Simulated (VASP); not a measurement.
VASP runs on CdGeAs2 (space group I-42d) share one base input (PBEsol GGA, plane waves, VASP's PBE PAW potentials (set 64)) and change the settings named in each case.

### INCAR
```
SYSTEM = CdGeAs2
PREC = Accurate; ENCUT = 300; LREAL = F
LASPH = T
EDIFF = 1E-6; NELM = 100; ALGO = Normal
LMAXMIX = 4
ISMEAR = 1; SIGMA = 0.1
GGA = PS
ISIF = 2
LWAVE = F; LCHARG = F
```

**KPOINTS**
```
K-points
0
G
  5 5 5
```

**POSCAR**
```
CdGeAs2
1
   -3.0020260000     3.0020260000     5.6892180000
    3.0020260000    -3.0020260000     5.6892180000
    3.0020260000     3.0020260000    -5.6892180000
Cd Ge As
2 2 4
Direct
  0.2500000000   0.7500000000   0.5000000000
  0.5000000000   0.5000000000   0.0000000000
  0.0000000000   0.0000000000   0.0000000000
  0.7500000000   0.2500000000   0.5000000000
  0.8750000000   0.3462200000   0.9712200000
  0.6537800000   0.6250000000   0.5287800000
  0.3750000000   0.9037800000   0.0287800000
  0.0962200000   0.1250000000   0.4712200000
```

POTCAR, in this order: Cd Ge_d As (PBE.64 set). Program: vasp_std.

```
change                                                                                  E(σ→0) (eV/atom)  pressure (GPa)  largest force (eV/Å)    −TS (eV)
--------------------------------------------------------------------------------------  ----------------  --------------  --------------------  ----------
base run                                                                                         -4.1374           -1.57                 0.156      0.0007
EDIFF = 1E-09, ENCUT = 420, KPOINTS 7×7×7 Γ-centred mesh                                         -4.1380           -1.48                 0.155      0.0003
EDIFF = 1E-03, ENCUT = 240, KPOINTS 2×2×2 Γ-centred mesh                                         -4.0331          -11.24                 0.207      0.0034
ENCUT = 210, KPOINTS 4×4×4 Γ-centred mesh                                                        -3.8188          -39.14                 0.128      0.0007
KPOINTS 4×4×4 Γ-centred mesh shifted by (0.5, 0.5, 0.5)                                          -4.1390           -1.57                 0.160      0.0009
ENCUT = 180, SIGMA = 0.272, KPOINTS 3×3×3 Γ-centred mesh                                         -2.4799         -118.66                 0.148      0.0201
ENCUT = 240, GGA removed, KPOINTS 6×6×6 Γ-centred mesh, POTCAR Cd Ge_d As (LDA.64 set)           -4.3558      (withheld)            (withheld)  (withheld)
```

Task: Complete the blanks.

Result: 
- ENCUT = 240, GGA removed, KPOINTS 6×6×6 Γ-centred mesh, POTCAR Cd Ge_d As (LDA.64 set), pressure (GPa): -14.03
- ENCUT = 240, GGA removed, KPOINTS 6×6×6 Γ-centred mesh, POTCAR Cd Ge_d As (LDA.64 set), largest force (eV/Å): 0.186
- ENCUT = 240, GGA removed, KPOINTS 6×6×6 Γ-centred mesh, POTCAR Cd Ge_d As (LDA.64 set), −TS (eV): 0.0004

Energies of different potentials or functionals have different zeros.  The large negative pressures at cutoffs of 180 to 240 eV are mostly Pulay stress from the small basis, not the crystal's real pressure at this volume.

Left out are runs that ran out of time, are held back, or changed the cell or the kind of run, fixed moments of cells without a moment, rows past the twelfth, gaps on odd meshes, pressures of charged cells and columns that move by less than the noise.

The structure comes from a computed database's CdGeAs2 entry; how it stands against other phases isn't given here. The cell was not relaxed at this level, forces remain on its atoms, its lattice was scaled by up to 2.5 %.
